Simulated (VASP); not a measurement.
An input for Quantum ESPRESSO's pw.x (written as the equivalent of a VASP run, and not itself run):

```
&CONTROL
  calculation = 'scf'
  pseudo_dir = './pseudo'
  outdir = './out'
  tprnfor = .true.
  tstress = .true.
/
&SYSTEM
  ibrav = 0
  nat = 2
  ntyp = 2
  ecutwfc = 74
  occupations = 'smearing'
  smearing = 'gaussian'
  degauss = 0.003675
  input_dft = 'pbe'
/
&ELECTRONS
  conv_thr = 7.3e-09
  electron_maxstep = 100
/
ATOMIC_SPECIES
  Li 6.940 Li.upf
  Br 79.904 Br.upf
CELL_PARAMETERS angstrom
     0.0000000    2.7521598    2.7521598
     2.7521598   -0.0000000    2.7521598
     2.7521598    2.7521598    0.0000000
ATOMIC_POSITIONS crystal
  Li   1.0000000  1.0000000  1.0000000
  Br   0.5136257  0.4863743  0.5136257
K_POINTS automatic
  8 8 8 0 0 0
```

**Question.** Translate this input to VASP (INCAR, KPOINTS, POSCAR, choice of POTCAR).

**Answer.** This is not unique; one that fits is 
**POSCAR**
```
LiBr
1
    0.0000000000     2.7521598374     2.7521598374
    2.7521598374    -0.0000000000     2.7521598374
    2.7521598374     2.7521598374     0.0000000000
Li Br
1 1
Direct
  1.0000000000   1.0000000000   1.0000000000
  0.5136256621   0.4863743379   0.5136256621
```

**INCAR**
```
! general
SYSTEM   =  LiBr
PREC     =  Accurate
ENCUT    =  600
LREAL    =  .False.
LASPH    =  .True.

! electronic loop
EDIFF    =  1E-7
NELM     =  100
ALGO     =  Normal
LMAXMIX  =  4

! smearing
ISMEAR   =  0
SIGMA    =  0.05

! functional
GGA      =  PE

! ions
ISIF     =  2

! output
LWAVE    =  .False.
LCHARG   =  .False.
```

### KPOINTS
```
Regular mesh
0
gamma
  8 8 8
0 0 0
```

POTCAR, in this order: Li_sv Br (PBE.64 set). Program: vasp_std.

What does not carry over: the potentials are each code's own (VASP's PAW set, PseudoDojo norm-conserving files in pw.x), so ENCUT and ecutwfc are chosen apart and not converted; conv_thr bounds pw.x's estimated SCF error, while EDIFF bounds the energy change between steps.

The compound is LiBr in the rock salt structure. This cell was strained or had an atom moved on purpose.
